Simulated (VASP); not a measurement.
Here is the system:

```xyz
2
Lattice="0.0000 2.9006 3.0296 2.8957 0.0000 3.0296 2.8957 2.9006 0.0000" Properties=species:S:1:pos:R:3 pbc="T T T"
Eu     0.0000     0.0000     0.0000
S      2.9796     2.9006     3.0296
```

The numbers are results of r2SCAN meta-GGA, VASP's PBE PAW potentials (set 64) (plane waves; VASP), not measurements. Run with 400 eV cut-off, 7×7×7 Γ-centred mesh, Gaussian smearing of 0.050 eV, potentials Eu_2 S.

The 4f electrons are frozen in the core of the lanthanide potential, so 4f levels, which can set the real gap, and their magnetism are missing.

Q: Predict the energy per atom (σ→0), largest force.

A: 
The energy per atom (σ→0) is -20.235 eV/atom. The largest force is 0.335 eV/Å.

Only differences to runs with the same potentials and settings are physical.

The compound is EuS in the rock salt structure. The cell was not relaxed at this level, atoms are displaced from their ideal sites. The run is one of a series of settings (GGA removed, LMIXTAU = .TRUE., METAGGA = R2SCAN against the base run), some of them coarse on purpose.
